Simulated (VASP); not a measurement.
Method: PBE GGA, VASP's PBE PAW potentials (set 64) (plane waves; VASP 6.6.1).

Input for VASP

### POSCAR
```
ZnS
1
    1.7588296792    -3.0463821094    -0.0000000000
    1.7588296792     3.0463821094     0.0000000000
    0.0000000000     0.0000000000     5.8733554675
Zn S
2 2
Direct
  0.6666670000   0.3333330000   0.5031601111
  0.3333330000   0.6666670000   0.0031601111
  0.6666670000   0.3333330000   0.8718398889
  0.3333330000   0.6666670000   0.3718398889
```

### INCAR
```
LWAVE  =  .FALSE.
LASPH  =  .TRUE.
LCHARG  =  .FALSE.
GGA  =  PE
PSTRESS  =  300   ! kbar
ISMEAR  =  0   ! Gaussian
PREC  =  Accurate
LREAL  =  .FALSE.   ! projection in real space or not
LMAXMIX  =  4   ! l cut-off of mixed one-centre charges
SIGMA  =  0.05
EDIFF  =  1E-6   ! SCF stop (eV)
ISIF  =  3
NSW  =  40
ALGO  =  Normal   ! blocked Davidson
NELM  =  100   ! most electronic steps
ENCUT  =  500
SYSTEM  =  ZnS
EDIFFG  =  -0.02
IBRION  =  2   ! conjugate gradients
```

**KPOINTS**
```
Automatic mesh
0
Gamma
7 7 4
0 0 0
```

POTCAR, in this order: Zn S (PBE.64 set). Program: vasp_std.

Output of the run:

File OUTCAR:
```
 ion  position               nearest neighbor table
   1  0.667  0.333  0.503-   3 2.17   4 2.17   4 2.17   4 2.17
   2  0.333  0.667  0.003-   4 2.17   3 2.17   3 2.17   3 2.17
   3  0.667  0.333  0.872-   1 2.17   2 2.17   2 2.17   2 2.17
   4  0.333  0.667  0.372-   2 2.17   1 2.17   1 2.17   1 2.17
  LATTYP: Found a hexagonal cell.
 ALAT       =     3.5176591360
 C/A-ratio  =     1.6696772599
 Subroutine PRICEL returns:
 Original cell was already a primitive cell.
 Subroutine GETGRP returns: Found 12 space group operations
The static configuration has the point symmetry C_3v.
 The point group associated with its full space group is C_6v.
The dynamic configuration has the point symmetry C_3v.
 Subroutine INISYM returns: Found 12 space group operations
 Subroutine IBZKPT returns following result:
 Found     24 irreducible k-points:

 Following reciprocal coordinates:
            Coordinates               Weight
  0.000000  0.000000  0.000000      1.000000
  0.142857  0.000000  0.000000      6.000000
  0.285714  0.000000  0.000000      6.000000
  0.428571 -0.000000  0.000000      6.000000
  0.142857  0.142857  0.000000      6.000000
  0.285714  0.142857  0.000000     12.000000
  0.428571  0.142857  0.000000      6.000000
  0.285714  0.285714  0.000000      6.000000
  0.000000  0.000000  0.250000      2.000000
  0.142857  0.000000  0.250000     12.000000
  0.285714  0.000000  0.250000     12.000000
  0.428571 -0.000000  0.250000     12.000000
  0.142857  0.142857  0.250000     12.000000
  0.285714  0.142857  0.250000     24.000000
  0.428571  0.142857  0.250000     12.000000
  0.285714  0.285714  0.250000     12.000000
  0.000000  0.000000  0.500000      1.000000
  0.142857  0.000000  0.500000      6.000000
  0.285714  0.000000  0.500000      6.000000
  0.428571 -0.000000  0.500000      6.000000
...
```

OSZICAR:
```
       N       E                     dE             d eps       ncg     rms          rms(c)
DAV:   1     0.241419578629E+03    0.24142E+03   -0.17589E+04  1056   0.208E+03
DAV:   2     0.818006055977E+01   -0.23324E+03   -0.22745E+03  1080   0.389E+02
DAV:   3    -0.128535536193E+02   -0.21034E+02   -0.20958E+02  1266   0.122E+02
DAV:   4    -0.133154506085E+02   -0.46190E+00   -0.46143E+00  1248   0.184E+01
DAV:   5    -0.133242466662E+02   -0.87961E-02   -0.87947E-02  1316   0.251E+00    0.157E+01
DAV:   6    -0.123415001877E+02    0.98275E+00   -0.24223E+00  1416   0.520E+01    0.115E+01
DAV:   7    -0.123857347718E+02   -0.44235E-01   -0.29831E+00  1098   0.108E+01    0.421E+00
DAV:   8    -0.123507978356E+02    0.34937E-01   -0.95948E-02  1450   0.293E+00    0.162E+00
DAV:   9    -0.123421438246E+02    0.86540E-02   -0.62903E-02  1262   0.236E+00    0.391E-01
DAV:  10    -0.123421536482E+02   -0.98236E-05   -0.16463E-03  1384   0.699E-01    0.307E-01
DAV:  11    -0.123423012310E+02   -0.14758E-03   -0.18749E-04  1368   0.203E-01    0.723E-02
DAV:  12    -0.123423055739E+02   -0.43428E-05   -0.21221E-04  1360   0.380E-01    0.799E-02
DAV:  13    -0.123423141745E+02   -0.86006E-05   -0.72397E-05  1320   0.624E-02    0.143E-02
DAV:  14    -0.123423143250E+02   -0.15058E-06   -0.92074E-06  1442   0.650E-02
   1 F= -.55716429E+00 E0= -.55716429E+00  d E =-.557164E+00
```

**OUTCAR**
```
------------------------ aborting loop because EDIFF is reached ----------------------------------------
  FORCE on cell =-STRESS in cart. coord.  units (eV):
  Direction    XX          YY          ZZ          XY          YZ          ZX
  --------------------------------------------------------------------------------------
  Total       11.8202267     11.8202247     11.8197110      0.0000000      0.0000000      0.0000000
  in kB      300.8929044    300.8928536    300.8797757      0.0000000      0.0000000      0.0000000
  external PRESSURE =       0.8885112 kB  Pullay stress =     300.0000000 kB
  volume of cell :       62.94
      direct lattice vectors                 reciprocal lattice vectors
     1.758829679 -3.046382109  0.000000000     0.284279942 -0.164129115  0.000000000
     1.758829679  3.046382109  0.000000000     0.284279942  0.164129115  0.000000000
     0.000000000  0.000000000  5.873355467     0.000000000  0.000000000  0.170260425
  FREE ENERGIE OF THE ION-ELECTRON SYSTEM (eV)
  ---------------------------------------------------
  free  energy   TOTEN  =       -12.3423143250 eV

  energy  without entropy=      -12.3423143250  energy(sigma->0) =      -12.34231433
  enthalpy is  TOTEN    =        -0.5571642937 eV   P V=       11.7851500314

 reached required accuracy - stopping structural energy minimisation
```
(Selected blocks of OUTCAR.)

The compound is ZnS in the wurtzite structure, the high-temperature form. It was relaxed first under an external pressure of 30 GPa. At this pressure the stable form of ZnS is rocksalt; the relaxation stays in the wurtzite structure it started from.
